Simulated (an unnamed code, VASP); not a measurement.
# Au (Au(111) film of 3 layers): VASP beside the unnamed code, part 2 of 2

One calculation is typed for both programs; each brings its own data sets. How far apart do they land? The cell is taken from a series of runs on this material, whose earlier steps may have relaxed, scaled, displaced or heated it; both programs get it as it stands.

VASP 6.6.1 and the unnamed code.

So far: The structure; the unnamed code: zone-centre phonons, PBEsol.

**3. VASP: zone-centre phonons, PBEsol**

Level of this step: PBEsol; plane waves and PAW (Au) (VASP).

The same cell, functional, mesh and smearing now go to VASP, with its own data sets.

Lines of VASP's logs that name or quote its potential files are left out.

INCAR reads:

```
SYSTEM = Au
PREC = Accurate
ENCUT = 500
EDIFF = 1E-08
NELM = 120
ISMEAR = 1
SIGMA = 0.2
LREAL = .FALSE.
ALGO = Normal
GGA = PS
NBANDS = 22
LASPH = .TRUE.
LORBIT = 11
LWAVE = .FALSE.
LCHARG = .FALSE.
ISIF = 2
IBRION = 8
GGA_COMPAT = .FALSE.
NELMDL = -8
KPAR = 2
```

POSCAR reads:

```
Au
1.0
    2.7791074929      0.0000000000      0.0000000000
   -1.3895537464      2.4067776887      0.0000000000
    0.0000000000      0.0000000000     33.2223572600
Au
3
Direct
    0.0000000001      0.0000000000      0.1610011612
    0.3333333334      0.6666666667      0.2364549252
    0.6666666667      0.3333333334      0.3119086892
```

KPOINTS reads:

```
Automatic mesh
0
Gamma
6 6 1
0 0 0
```

The projector-augmented-wave data sets are Au (PBE family, release 64).

On the command line:

```
> mpirun -np 2 vasp_std
```

Numbers of over 12 decimals in the logs are rounded to 6 here.

The log of the run:

```text
[banner, memory and clock lines left out]
running    2 mpi-ranks, on    1 nodes
 distrk:  each k-point on    1 cores,    2 groups
 distr:  one band on    1 cores,    1 groups

 POSCAR found type information on POSCAR Au
 POSCAR found :  1 types and       3 ions
|                                                                             |
|               ----> ADVICE to this user running VASP <----                  |
|                                                                             |
|     You enforced a specific xc type in the INCAR file but a different       |
|     [... a line on the potential file left out ...]
|     I HOPE YOU KNOW WHAT YOU ARE DOING!                                     |
|                                                                             |

 LDA part: xc-table for (Slater+PW92), standard interpolation
 POSCAR, INCAR and KPOINTS ok, starting setup
 FFT: planning ... GRIDC
 FFT: planning ... GRID_SOFT
 FFT: planning ... GRID
 WAVECAR not read
 entering main loop
       N       E                     dE             d eps       ncg     rms          rms(c)
DAV:   1     0.224963398368E+03    0.22496E+03   -0.12490E+04   316   0.113E+03
DAV:   2    -0.143441924578E+01   -0.22640E+03   -0.21387E+03   430   0.234E+02
DAV:   3    -0.119107983877E+02   -0.10476E+02   -0.10302E+02   350   0.528E+01
DAV:   4    -0.120779172920E+02   -0.16712E+00   -0.16686E+00   390   0.703E+00
DAV:   5    -0.120806740378E+02   -0.27567E-02   -0.27566E-02   396   0.876E-01
DAV:   6    -0.120807736248E+02   -0.99587E-04   -0.99587E-04   412   0.153E-01
DAV:   7    -0.120807770037E+02   -0.33789E-05   -0.33788E-05   396   0.243E-02
DAV:   8    -0.120807771637E+02   -0.16001E-06   -0.16005E-06   382   0.475E-03    0.148E+01
DAV:   9    -0.110149788389E+02    0.10658E+01   -0.30009E+00   344   0.136E+01    0.966E+00
DAV:  10    -0.109556890407E+02    0.59290E-01   -0.34799E-01   346   0.488E+00    0.359E+00
DAV:  11    -0.109449850880E+02    0.10704E-01   -0.86992E-02   364   0.351E+00    0.579E-01
DAV:  12    -0.109428400238E+02    0.21451E-02   -0.13998E-02   364   0.147E+00    0.199E-01
DAV:  13    -0.109430074476E+02   -0.16742E-03   -0.83438E-04   360   0.191E-01    0.739E-02
DAV:  14    -0.109432171087E+02   -0.20966E-03   -0.95501E-05   374   0.922E-02    0.250E-02
[...]
DAV:  22    -0.109437266550E+02   -0.81975E-06   -0.27535E-08   234   0.504E-04    0.127E-04
DAV:  23    -0.109437267680E+02   -0.11303E-06   -0.73922E-09   202   0.302E-04    0.705E-05
DAV:  24    -0.109437268019E+02   -0.33815E-07   -0.41634E-09   220   0.144E-04    0.310E-05
DAV:  25    -0.109437268177E+02   -0.15848E-07   -0.14642E-10   220   0.638E-05    0.245E-05
DAV:  26    -0.109437268566E+02   -0.38885E-07   -0.43291E-10   196   0.667E-05    0.125E-05
DAV:  27    -0.109437268677E+02   -0.11101E-07    0.19350E-11   208   0.291E-05    0.660E-06
DAV:  28    -0.109437268786E+02   -0.10927E-07   -0.90257E-12   190   0.289E-05    0.246E-06
DAV:  29    -0.109437268801E+02   -0.14725E-08    0.55186E-11   202   0.126E-05
   1 F= -.10943727E+02 E0= -.10943509E+02  d E =-.653970E-03
 Linear response reoptimize wavefunctions to high precision
DAV:   1    -0.109437268812E+02   -0.11305E-08    0.39147E-11   190   0.103E-05
DAV:   2    -0.109437268813E+02   -0.65484E-10    0.54381E-11   208   0.473E-06
 Linear response DOF=           4
 Linear response progress:
  Degree of freedom:   1/  4
       N       E                     dE             d eps       ncg     rms          rms(c)
RMM:   1    -0.265050224595E+00   -0.26505E+00   -0.22129E-01  1426   0.336E+00
RMM:   2    -0.265207854611E+00   -0.15763E-03   -0.26549E-03  1329   0.360E-01    0.859E-02
RMM:   3    -0.264468269222E+00    0.73959E-03   -0.24273E-04  1358   0.954E-02    0.449E-02
RMM:   4    -0.263852236768E+00    0.61603E-03   -0.36462E-04  1417   0.100E-01    0.120E-02
RMM:   5    -0.263814886789E+00    0.37350E-04   -0.78563E-06  1413   0.196E-02    0.717E-03
RMM:   6    -0.263668067317E+00    0.14682E-03   -0.58629E-07  1444   0.539E-03    0.556E-04
RMM:   7    -0.263667603872E+00    0.46345E-06   -0.76643E-08  1441   0.150E-03    0.265E-04
RMM:   8    -0.263666569751E+00    0.10341E-05   -0.29767E-09  1455   0.419E-04    0.110E-04
RMM:   9    -0.263665814801E+00    0.75495E-06   -0.22690E-08  1461   0.242E-04    0.342E-05
RMM:  10    -0.263665701196E+00    0.11360E-06   -0.20084E-07  1444   0.743E-05    0.806E-06
RMM:  11    -0.263665635562E+00    0.65634E-07    0.25386E-08  1487   0.228E-05    0.508E-06
RMM:  12    -0.263665627089E+00    0.84730E-08   -0.44987E-09  1477   0.722E-06    0.177E-06
 first order change of Fermi-energy   0.61514E-04
 force on displaced ion       1 direction 1 :  -0.145   0.000   0.000
 Linear response progress:
  Degree of freedom:   2/  4
       N       E                     dE             d eps       ncg     rms          rms(c)
RMM:   1    -0.363430083311E+00   -0.36343E+00   -0.24846E-01   514   0.357E+00
RMM:   2    -0.362086554157E+00    0.13435E-02   -0.40728E-03   475   0.425E-01    0.192E-01
RMM:   3    -0.361887432032E+00    0.19912E-03   -0.68475E-04   482   0.145E-01    0.122E-01
RMM:   4    -0.362243990944E+00   -0.35656E-03   -0.48881E-04   500   0.122E-01    0.238E-02
RMM:   5    -0.362238335989E+00    0.56550E-05   -0.39649E-05   493   0.335E-02    0.131E-02
RMM:   6    -0.362177487184E+00    0.60849E-04   -0.47746E-06   518   0.119E-02    0.587E-03
RMM:   7    -0.362129559317E+00    0.47928E-04   -0.10129E-06   509   0.583E-03    0.140E-03
RMM:   8    -0.362112455708E+00    0.17104E-04   -0.76217E-08   500   0.158E-03    0.592E-04
RMM:   9    -0.362105644789E+00    0.68109E-05   -0.16860E-08   512   0.700E-04    0.258E-04
RMM:  10    -0.362101722103E+00    0.39227E-05   -0.12485E-08   507   0.510E-04    0.103E-04
RMM:  11    -0.362100214749E+00    0.15074E-05   -0.60061E-09   507   0.191E-04    0.668E-05
RMM:  12    -0.362098533593E+00    0.16812E-05   -0.19504E-08   544   0.252E-04    0.363E-05
RMM:  13    -0.362098898222E+00   -0.36463E-06   -0.22107E-08   527   0.988E-05    0.184E-05
RMM:  14    -0.362098729443E+00    0.16878E-06   -0.50623E-08   541   0.702E-05    0.936E-06
RMM:  15    -0.362098730690E+00   -0.12471E-08   -0.28474E-08   543   0.527E-05    0.608E-06
 first order change of Fermi-energy   0.57619E+00
 force on displaced ion       1 direction 3 :   0.000  -0.000  -1.875
 Linear response progress:
  Degree of freedom:   3/  4
       N       E                     dE             d eps       ncg     rms          rms(c)
RMM:   1    -0.266527351014E+00   -0.26653E+00   -0.22703E-01   963   0.315E+00
RMM:   2    -0.265653936650E+00    0.87341E-03   -0.22223E-03   858   0.318E-01    0.878E-02
RMM:   3    -0.264921704846E+00    0.73223E-03   -0.32218E-04   875   0.944E-02    0.429E-02
RMM:   4    -0.264381840860E+00    0.53986E-03   -0.32022E-04   919   0.865E-02    0.111E-02
RMM:   5    -0.264232875782E+00    0.14897E-03   -0.11407E-05   917   0.207E-02    0.412E-03
RMM:   6    -0.264179185582E+00    0.53690E-04   -0.29006E-06   923   0.836E-03    0.457E-04
RMM:   7    -0.264176403141E+00    0.27824E-05   -0.10671E-07   951   0.167E-03    0.410E-04
RMM:   8    -0.264170233826E+00    0.61693E-05   -0.98170E-09   941   0.425E-04    0.832E-05
RMM:   9    -0.264169315606E+00    0.91822E-06    0.39677E-08   947   0.146E-04    0.140E-05
RMM:  10    -0.264169473105E+00   -0.15750E-06    0.99477E-09   961   0.346E-05    0.708E-06
RMM:  11    -0.264169378441E+00    0.94664E-07   -0.33194E-09   959   0.151E-05    0.429E-06
RMM:  12    -0.264169390406E+00   -0.11965E-07   -0.51880E-09   901   0.613E-06    0.157E-06
RMM:  13    -0.264169413776E+00   -0.23369E-07   -0.25883E-09   773   0.275E-06    0.274E-07
RMM:  14    -0.264169411396E+00    0.23797E-08   -0.24716E-10   366   0.927E-07    0.243E-07
 first order change of Fermi-energy  -0.20582E-03
 force on displaced ion       2 direction 1 :  -0.509   0.000   0.000
 Linear response progress:
  Degree of freedom:   4/  4
       N       E                     dE             d eps       ncg     rms          rms(c)
RMM:   1    -0.365660127540E+00   -0.36566E+00   -0.25755E-01   549   0.340E+00
RMM:   2    -0.360418491477E+00    0.52416E-02   -0.30119E-03   467   0.366E-01    0.168E-01
RMM:   3    -0.360034788695E+00    0.38370E-03   -0.12196E-03   506   0.164E-01    0.142E-01
RMM:   4    -0.360074102238E+00   -0.39314E-04   -0.15541E-04   516   0.678E-02    0.545E-02
RMM:   5    -0.360131213724E+00   -0.57111E-04   -0.14287E-04   502   0.640E-02    0.217E-02
RMM:   6    -0.360107487301E+00    0.23726E-04   -0.83314E-06   492   0.150E-02    0.709E-03
RMM:   7    -0.360059047750E+00    0.48440E-04   -0.18283E-06   510   0.789E-03    0.623E-04
RMM:   8    -0.360055433517E+00    0.36142E-05   -0.44408E-08   522   0.116E-03    0.271E-04
RMM:   9    -0.360050997738E+00    0.44358E-05   -0.11578E-08   513   0.430E-04    0.132E-04
RMM:  10    -0.360050148573E+00    0.84917E-06   -0.78895E-09   524   0.225E-04    0.103E-04
RMM:  11    -0.360050461559E+00   -0.31299E-06   -0.11829E-08   533   0.272E-04    0.690E-05
RMM:  12    -0.360051196508E+00   -0.73495E-06   -0.10027E-08   539   0.245E-04    0.371E-05
RMM:  13    -0.360051284433E+00   -0.87925E-07   -0.75053E-09   543   0.798E-05    0.248E-05
RMM:  14    -0.360051075463E+00    0.20897E-06    0.82046E-09   552   0.122E-04    0.119E-05
RMM:  15    -0.360051091449E+00   -0.15987E-07    0.27219E-08   541   0.567E-05    0.746E-06
RMM:  16    -0.360051087668E+00    0.37807E-08   -0.18222E-08   533   0.395E-05    0.336E-06
 first order change of Fermi-energy   0.26103E-03
 force on displaced ion       2 direction 3 :   0.000   0.000  -6.281
 Linear response finished
```

From OUTCAR (step 3):

```text
ion  position               nearest neighbor table
   1  0.000  0.000  0.161-   2 2.98   2 2.98   2 2.98
   2  0.333  0.667  0.236-   1 2.98   3 2.98   3 2.98   1 2.98   3 2.98   1 2.98
   3  0.667  0.333  0.312-   2 2.98   2 2.98   2 2.98

  LATTYP: Found a hexagonal cell.
 ALAT       =     2.7791074929
 C/A-ratio  =    11.9543261082

 Subroutine GETGRP returns: Found 12 space group operations
 (whereof  6 operations were pure point group operations)

The static configuration has the point symmetry C_3v.
 The point group associated with its full space group is D_3d.

 Found      7 irreducible k-points:

   k-points           NKPTS =      7   k-points in BZ     NKDIM =      7   number of bands    NBANDS=     22

   dimension x,y,z NGX =    20 NGY =   20 NGZ =  250
   dimension x,y,z NGXF=    40 NGYF=   40 NGZF=  500

   ENCUT  =  500.0 eV  36.75 Ry    6.06 a.u.   5.07  5.07 60.57*2*pi/ulx,y,z

   NELECT =      33.0000    total number of electrons

 k-points in reciprocal lattice and weights: Automatic mesh
   0.00000000  0.00000000  0.00000000       0.028
   0.16666667  0.00000000  0.00000000       0.167
   0.33333333  0.00000000  0.00000000       0.167
   0.50000000  0.00000000  0.00000000       0.083
   0.16666667  0.16666667  0.00000000       0.167
   0.33333333  0.16666667  0.00000000       0.333
   0.33333333  0.33333333  0.00000000       0.056

 average (electrostatic) potential at core
       1 -75.3680       2 -75.7555       3 -75.3680

  Total       -1.4779043     -1.4779043      1.3551065     -0.0000000      0.0000000      0.0000000
  in kB      -10.6557768    -10.6557768      9.7703977     -0.0000000      0.0000000      0.0000000
  external PRESSURE =      -3.8470520 kB  Pullay stress =       0.0000000 kB

  energy-cutoff  :      500.00
  volume of cell :      222.21
      direct lattice vectors                 reciprocal lattice vectors
     2.779107493  0.000000000  0.000000000     0.359827751  0.207746649  0.000000000
    -1.389553746  2.406777689  0.000000000     0.000000000  0.415493298  0.000000000
     0.000000000  0.000000000 33.222357260     0.000000000  0.000000000  0.030100212

 POSITION                                       TOTAL-FORCE (eV/Angst)
 -----------------------------------------------------------------------------------
      0.00000      0.00000      5.34884         0.000000     -0.000000     -0.278031
      0.00000      1.60452      7.85559        -0.000000      0.000000      0.000000
      1.38955      0.80226     10.36234        -0.000000      0.000000      0.278031
 -----------------------------------------------------------------------------------
    total drift:                               -0.000000     -0.000000      0.000029

 Eigenvectors and eigenvalues of the dynamical matrix
 ----------------------------------------------------

   1 f  =    3.417853 THz    21.475004 2PiTHz  114.007305 cm-1    14.135098 meV
             X         Y         Z           dx          dy          dz
      0.000000  0.000000  5.348838     0.000000    0.000000   -0.407965
      0.000000  1.604518  7.855590     0.000000   -0.000000    0.816780
      1.389554  0.802259 10.362342    -0.000000    0.000000   -0.407965

   2 f  =    0.975919 THz     6.131878 2PiTHz   32.553143 cm-1     4.036074 meV
             X         Y         Z           dx          dy          dz
      0.000000  0.000000  5.348838     0.287501    0.292841   -0.000000
      0.000000  1.604518  7.855590    -0.570513   -0.581110    0.000000
      1.389554  0.802259 10.362342     0.287501    0.292841    0.000000

   3 f  =    0.975919 THz     6.131878 2PiTHz   32.553143 cm-1     4.036074 meV
             X         Y         Z           dx          dy          dz
      0.000000  0.000000  5.348838     0.292841   -0.287501    0.000000
      0.000000  1.604518  7.855590    -0.581110    0.570513   -0.000000
      1.389554  0.802259 10.362342     0.292841   -0.287501   -0.000000

   4 f  =    0.875108 THz     5.498463 2PiTHz   29.190447 cm-1     3.619153 meV
             X         Y         Z           dx          dy          dz
      0.000000  0.000000  5.348838     0.000000   -0.000000   -0.707107
      0.000000  1.604518  7.855590    -0.000000    0.000000    0.000000
      1.389554  0.802259 10.362342    -0.000000    0.000000    0.707107

   5 f  =    0.199241 THz     1.251870 2PiTHz    6.645974 cm-1     0.823995 meV
             X         Y         Z           dx          dy          dz
      0.000000  0.000000  5.348838     0.495381    0.504576   -0.000000
      0.000000  1.604518  7.855590     0.000000    0.000000   -0.000000
      1.389554  0.802259 10.362342    -0.495381   -0.504576   -0.000000

   6 f  =    0.199241 THz     1.251870 2PiTHz    6.645974 cm-1     0.823995 meV
             X         Y         Z           dx          dy          dz
      0.000000  0.000000  5.348838    -0.504576    0.495381   -0.000000
      0.000000  1.604518  7.855590    -0.000000    0.000000   -0.000000
      1.389554  0.802259 10.362342     0.504576   -0.495381   -0.000000

   7 f/i=    0.001678 THz     0.010545 2PiTHz    0.055984 cm-1     0.006941 meV
             X         Y         Z           dx          dy          dz
      0.000000  0.000000  5.348838    -0.000000   -0.000000   -0.577551
      0.000000  1.604518  7.855590    -0.000000   -0.000000   -0.576949
      1.389554  0.802259 10.362342    -0.000000   -0.000000   -0.577551

   8 f/i=    0.003611 THz     0.022688 2PiTHz    0.120446 cm-1     0.014933 meV
             X         Y         Z           dx          dy          dz
      0.000000  0.000000  5.348838    -0.482951    0.313600   -0.000000
      0.000000  1.604518  7.855590    -0.486752    0.316068   -0.000000
      1.389554  0.802259 10.362342    -0.482951    0.313600   -0.000000

   9 f/i=    0.003611 THz     0.022688 2PiTHz    0.120446 cm-1     0.014933 meV
             X         Y         Z           dx          dy          dz
      0.000000  0.000000  5.348838     0.313600    0.482951   -0.000000
      0.000000  1.604518  7.855590     0.316068    0.486752   -0.000000
      1.389554  0.802259 10.362342     0.313600    0.482951   -0.000000

 ELASTIC MODULI CONTR FROM IONIC RELAXATION (kBar)
 Direction    XX          YY          ZZ          XY          YZ          ZX
 --------------------------------------------------------------------------------
 XX       -1547.0735  -1059.2069   -232.2106     -0.0000     90.8952      0.0000
 YY       -1059.2069  -1547.0735   -232.2106     -0.0000    -90.8952     -0.0000
 ZZ        -232.2106   -232.2106    -41.3783     -0.0000      0.0000      0.0000
 XY          -0.0000     -0.0000     -0.0000   -243.9333     -0.0000    195.9142
 YZ          90.8952    -90.8952      0.0000     -0.0000    -33.8697     -0.0000
 ZX           0.0000     -0.0000      0.0000    195.9142     -0.0000   -157.3479
 --------------------------------------------------------------------------------
```

This run has no spin polarisation. Its electron count is odd, so without a moment it is a metal by construction.

**4. Comparison**

Known differences besides the potentials themselves: the unnamed code cuts the interaction across the vacuum, VASP repeats the sheet without a dipole correction; VASP's run holds the zone centre alone; the data sets hold 57 valence electrons in the unnamed code (on its default PAW (the set named soft_2) files) and 33 in VASP; the cutoff is 420 eV in the unnamed code and 500 eV in VASP; the unnamed code makes its cores anew for this functional, VASP keeps those of its PBE data sets. Total energies have different zeros and are not compared.

Both answers:

| quantity | unnamed code | VASP | difference |
| --- | --- | --- | --- |
| optical mode 1 to 2 (cm⁻¹) | 8.1 | 6.6 | +1.4 |
| optical mode 3 (cm⁻¹) | 32.1 | 29.2 | +2.9 |
| optical mode 4 to 5 (cm⁻¹) | 32.9 | 32.6 | +0.3 |
| optical mode 6 (cm⁻¹) | 114.5 | 114.0 | +0.47 % |

Modes are paired by rising frequency, not by their patterns, so a pair may set unlike modes beside each other; they are those without the splitting of longitudinal modes. Where the cell holds vacuum, a pressure given here is an average over it and none of the material.

**5. What came out**

```
r.m.s. difference of the optical zone-centre modes, each program's sorted by frequency (zone-centre phonons, PBEsol) : 1.5 cm⁻¹
```

**Reading.** The r.m.s. difference of the optical zone-centre modes, each program's sorted by frequency is 1.5 cm⁻¹ (zone-centre phonons, PBEsol). The data sets hold unlike numbers of valence electrons (57 in the unnamed code and 33 in VASP), so part of the differences may come from the potentials. How closely two codes agree says nothing of how well the functional describes the real material.

[Lines on the potential files, build, host, timing and source positions are cut from VASP's logs without a mark.]

[Logs are printed without paths, hosts, clocks, repeated set-up lines and the standing remarks that a program may print on its own settings, such as how far it seeks lower states.]

[Hosts, paths, dates, database ids (printed as entryN), source tags and the programs' standing remarks are cut or masked in the printed files.]

[VASP runs that did not converge can be left out without a line of their own.]
